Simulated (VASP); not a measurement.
OSZICAR of a VASP run on SnSe$_{2}$ (1T layered):

### OSZICAR
```
...
DAV:   5    -0.110636899416E+02    0.35952E-05   -0.19310E-05   651   0.408E-02    0.558E-03
DAV:   6    -0.110636896777E+02    0.26387E-06   -0.21536E-06   543   0.143E-02
  11 F= -.11063690E+02 E0= -.11063690E+02  d E =-.627243E-03
       N       E                     dE             d eps       ncg     rms          rms(c)
DAV:   1    -0.110688318656E+02   -0.51419E-02   -0.45567E-01   581   0.598E+00    0.437E-01
DAV:   2    -0.110660666349E+02    0.27652E-02   -0.23529E-02   581   0.164E+00    0.220E-01
DAV:   3    -0.110645010140E+02    0.15656E-02   -0.26951E-03   647   0.690E-01    0.966E-02
DAV:   4    -0.110642155933E+02    0.28542E-03   -0.77218E-04   777   0.294E-01    0.331E-02
DAV:   5    -0.110642044185E+02    0.11175E-04   -0.79051E-05   645   0.839E-02    0.105E-02
DAV:   6    -0.110642043043E+02    0.11426E-06   -0.90552E-06   682   0.284E-02
  12 F= -.11064204E+02 E0= -.11064204E+02  d E =-.114187E-02
       N       E                     dE             d eps       ncg     rms          rms(c)
DAV:   1    -0.110824216541E+02   -0.18217E-01   -0.18117E+00   581   0.120E+01    0.878E-01
DAV:   2    -0.110718209330E+02    0.10601E-01   -0.93982E-02   582   0.321E+00    0.439E-01
DAV:   3    -0.110657095767E+02    0.61114E-02   -0.98752E-03   655   0.128E+00    0.200E-01
DAV:   4    -0.110644433336E+02    0.12662E-02   -0.32499E-03   770   0.606E-01    0.639E-02
DAV:   5    -0.110644042547E+02    0.39079E-04   -0.31774E-04   658   0.172E-01    0.204E-02
DAV:   6    -0.110644049960E+02   -0.74131E-06   -0.36920E-05   709   0.591E-02    0.810E-03
DAV:   7    -0.110644091519E+02   -0.41559E-05   -0.10091E-05   527   0.317E-02    0.311E-03
DAV:   8    -0.110644103046E+02   -0.11527E-05   -0.22520E-06   477   0.143E-02    0.202E-03
DAV:   9    -0.110644103385E+02   -0.33936E-07   -0.38236E-07   386   0.724E-03
  13 F= -.11064410E+02 E0= -.11064410E+02  d E =-.134790E-02
       N       E                     dE             d eps       ncg     rms          rms(c)
DAV:   1    -0.110665836311E+02   -0.21733E-02   -0.10015E-01   581   0.312E+00    0.237E-01
DAV:   2    -0.110654359015E+02    0.11477E-02   -0.55808E-03   597   0.921E-01    0.125E-01
DAV:   3    -0.110648783754E+02    0.55753E-03   -0.11210E-03   655   0.456E-01    0.456E-02
DAV:   4    -0.110648166705E+02    0.61705E-04   -0.18578E-04   794   0.130E-01    0.185E-02
DAV:   5    -0.110648098419E+02    0.68286E-05   -0.18711E-05   751   0.379E-02    0.636E-03
DAV:   6    -0.110648088088E+02    0.10331E-05   -0.31253E-06   514   0.193E-02    0.204E-03
DAV:   7    -0.110648090492E+02   -0.24044E-06   -0.10806E-06   437   0.951E-03
  14 F= -.11064809E+02 E0= -.11064809E+02  d E =-.398711E-03
       N       E                     dE             d eps       ncg     rms          rms(c)
DAV:   1    -0.110816026100E+02   -0.16794E-01   -0.89496E-01   581   0.938E+00    0.708E-01
DAV:   2    -0.110714702845E+02    0.10132E-01   -0.49890E-02   605   0.265E+00    0.372E-01
DAV:   3    -0.110665256898E+02    0.49446E-02   -0.93846E-03   663   0.125E+00    0.140E-01
DAV:   4    -0.110659414116E+02    0.58428E-03   -0.16479E-03   793   0.392E-01    0.538E-02
DAV:   5    -0.110658936786E+02    0.47733E-04   -0.15533E-04   677   0.111E-01    0.175E-02
DAV:   6    -0.110658902286E+02    0.34500E-05   -0.30584E-05   670   0.605E-02    0.641E-03
DAV:   7    -0.110658918706E+02   -0.16420E-05   -0.94914E-06   530   0.266E-02    0.257E-03
DAV:   8    -0.110658924882E+02   -0.61769E-06   -0.14421E-06   527   0.114E-02
  15 F= -.11065892E+02 E0= -.11065892E+02  d E =-.148215E-02
       N       E                     dE             d eps       ncg     rms          rms(c)
DAV:   1    -0.111281679929E+02   -0.62276E-01   -0.35227E+00   581   0.188E+01    0.141E+00
DAV:   2    -0.110895037133E+02    0.38664E-01   -0.19625E-01   605   0.521E+00    0.737E-01
DAV:   3    -0.110704010617E+02    0.19103E-01   -0.33742E-02   663   0.230E+00    0.288E-01
DAV:   4    -0.110677120828E+02    0.26890E-02   -0.67805E-03   776   0.771E-01    0.102E-01
DAV:   5    -0.110675368201E+02    0.17526E-03   -0.67155E-04   684   0.242E-01    0.320E-02
DAV:   6    -0.110675294411E+02    0.73789E-05   -0.11467E-04   678   0.112E-01    0.134E-02
DAV:   7    -0.110675323238E+02   -0.28827E-05   -0.46605E-05   641   0.592E-02    0.514E-03
DAV:   8    -0.110675337626E+02   -0.14388E-05   -0.56618E-06   620   0.214E-02    0.276E-03
DAV:   9    -0.110675338213E+02   -0.58682E-07   -0.90537E-07   460   0.125E-02
  16 F= -.11067534E+02 E0= -.11067534E+02  d E =-.312348E-02
       N       E                     dE             d eps       ncg     rms          rms(c)
DAV:   1    -0.112949314467E+02   -0.22740E+00   -0.13656E+01   580   0.376E+01    0.279E+00
DAV:   2    -0.111544846449E+02    0.14045E+00   -0.76565E-01   606   0.103E+01    0.145E+00
DAV:   3    -0.110840058308E+02    0.70479E-01   -0.10797E-01   654   0.407E+00    0.622E-01
DAV:   4    -0.110700221136E+02    0.13984E-01   -0.31804E-02   774   0.160E+00    0.192E-01
DAV:   5    -0.110694060588E+02    0.61605E-03   -0.29648E-03   632   0.558E-01    0.580E-02
DAV:   6    -0.110694299524E+02   -0.23894E-04   -0.48492E-04   698   0.196E-01    0.310E-02
DAV:   7    -0.110694284225E+02    0.15299E-05   -0.27461E-04   609   0.153E-01    0.109E-02
DAV:   8    -0.110694272172E+02    0.12053E-05   -0.27742E-05   775   0.383E-02    0.734E-03
DAV:   9    -0.110694271607E+02    0.56462E-07   -0.39346E-06   492   0.252E-02
  17 F= -.11069427E+02 E0= -.11069427E+02  d E =-.501682E-02
       N       E                     dE             d eps       ncg     rms          rms(c)
DAV:   1    -0.118402286669E+02   -0.77080E+00   -0.51222E+01   580   0.751E+01    0.563E+00
DAV:   2    -0.113873906593E+02    0.45284E+00   -0.30341E+00   622   0.204E+01    0.287E+00
DAV:   3    -0.111545596884E+02    0.23283E+00   -0.27351E-01   688   0.646E+00    0.147E+00
DAV:   4    -0.110698855307E+02    0.84674E-01   -0.16891E-01   691   0.404E+00    0.361E-01
DAV:   5    -0.110675997180E+02    0.22858E-02   -0.17192E-02   688   0.129E+00    0.123E-01
DAV:   6    -0.110683490489E+02   -0.74933E-03   -0.22527E-03   699   0.317E-01    0.800E-02
DAV:   7    -0.110689242459E+02   -0.57520E-03   -0.19665E-03   581   0.376E-01    0.309E-02
DAV:   8    -0.110688769313E+02    0.47315E-04   -0.33842E-04   798   0.129E-01    0.179E-02
DAV:   9    -0.110688651332E+02    0.11798E-04   -0.19936E-05   644   0.442E-02    0.675E-03
DAV:  10    -0.110688579181E+02    0.72151E-05   -0.80310E-06   678   0.181E-02    0.230E-03
DAV:  11    -0.110688579725E+02   -0.54380E-07   -0.31828E-07   605   0.474E-03
  18 F= -.11068858E+02 E0= -.11068858E+02  d E =-.444763E-02
       N       E                     dE             d eps       ncg     rms          rms(c)
DAV:   1    -0.113268289847E+02   -0.25797E+00   -0.88837E+00   718   0.401E+01    0.264E+00
DAV:   2    -0.111435909503E+02    0.18324E+00   -0.50934E-01   712   0.105E+01    0.136E+00
DAV:   3    -0.110733052995E+02    0.70286E-01   -0.17681E-01   716   0.581E+00    0.306E-01
DAV:   4    -0.110701995674E+02    0.31057E-02   -0.10874E-02   810   0.874E-01    0.191E-01
DAV:   5    -0.110682651359E+02    0.19344E-02   -0.30097E-03   756   0.416E-01    0.526E-02
DAV:   6    -0.110680536081E+02    0.21153E-03   -0.52036E-04   649   0.286E-01    0.320E-02
DAV:   7    -0.110678087496E+02    0.24486E-03   -0.36844E-04   772   0.166E-01    0.119E-02
DAV:   8    -0.110677510499E+02    0.57700E-04   -0.47927E-05   789   0.530E-02    0.641E-03
DAV:   9    -0.110677442296E+02    0.68203E-05   -0.72055E-06   767   0.201E-02    0.176E-03
DAV:  10    -0.110677436024E+02    0.62716E-06   -0.67581E-07   611   0.724E-03
  19 F= -.11067744E+02 E0= -.11067744E+02  d E =0.111437E-02
       N       E                     dE             d eps       ncg     rms          rms(c)
DAV:   1    -0.111606294179E+02   -0.92885E-01   -0.29700E+00   718   0.215E+01    0.159E+00
DAV:   2    -0.110958216982E+02    0.64808E-01   -0.18252E-01   657   0.625E+00    0.796E-01
DAV:   3    -0.110726990620E+02    0.23123E-01   -0.66626E-02   728   0.360E+00    0.193E-01
DAV:   4    -0.110715933298E+02    0.11057E-02   -0.40365E-03   836   0.584E-01    0.126E-01
DAV:   5    -0.110703945072E+02    0.11988E-02   -0.12129E-03   773   0.269E-01    0.275E-02
DAV:   6    -0.110701109281E+02    0.28358E-03   -0.18319E-04   789   0.112E-01    0.174E-02
DAV:   7    -0.110699310266E+02    0.17990E-03   -0.14816E-04   759   0.654E-02    0.547E-03
DAV:   8    -0.110699143301E+02    0.16696E-04   -0.14611E-05   716   0.195E-02    0.274E-03
DAV:   9    -0.110699133243E+02    0.10058E-05   -0.14753E-06   624   0.871E-03    0.136E-03
DAV:  10    -0.110699133864E+02   -0.62093E-07   -0.21898E-07   556   0.401E-03
  20 F= -.11069913E+02 E0= -.11069913E+02  d E =-.105541E-02
       N       E                     dE             d eps       ncg     rms          rms(c)
DAV:   1    -0.110714128387E+02   -0.14995E-02   -0.57571E-02   602   0.169E+00    0.193E-01
DAV:   2    -0.110706531077E+02    0.75973E-03   -0.30317E-03   689   0.631E-01    0.113E-01
DAV:   3    -0.110702332852E+02    0.41982E-03   -0.83673E-04   775   0.326E-01    0.435E-02
DAV:   4    -0.110701633879E+02    0.69897E-04   -0.17913E-04   764   0.128E-01    0.116E-02
DAV:   5    -0.110701437222E+02    0.19666E-04   -0.28173E-05   776   0.432E-02    0.697E-03
DAV:   6    -0.110701222377E+02    0.21485E-04   -0.16463E-05   739   0.259E-02    0.233E-03
DAV:   7    -0.110701198245E+02    0.24131E-05   -0.21065E-06   646   0.897E-03    0.207E-03
DAV:   8    -0.110701190058E+02    0.81872E-06   -0.91218E-07   624   0.702E-03
  21 F= -.11070119E+02 E0= -.11070119E+02  d E =-.205619E-03
```

Problem. Which electronic solver shows in the log?

Solution. It is blocked Davidson (ALGO = Normal, or the opening steps of other solvers). The INCAR had ALGO = Normal.

Problem. Can the final energy be trusted as converged?

Solution. Only within its own basis: the relaxation met its stopping criteria, but a fresh run in the final cell is needed for a reliable energy. It stopped with EDIFF = 1E-6, NELM = 100, NSW = 60 and EDIFFG = -0.02 after 21 ionic steps (revPBE GGA, plane waves, VASP's PBE PAW potentials (set 64)). Energy and stress use the plane-wave basis of the starting cell, while the volume grew from 101.2 to 118.7 Å^3, so the effective cutoff fell along the way. Without a dispersion term in the relaxation, distances and binding between the weakly bound layers, chains or molecules are unreliable, and so is what depends on them.

The compound is SnSe2 in the 1T layered structure. This run relaxes it. Symmetry was kept, so distortions that lower it aren't found. The start is the result of an earlier pass.
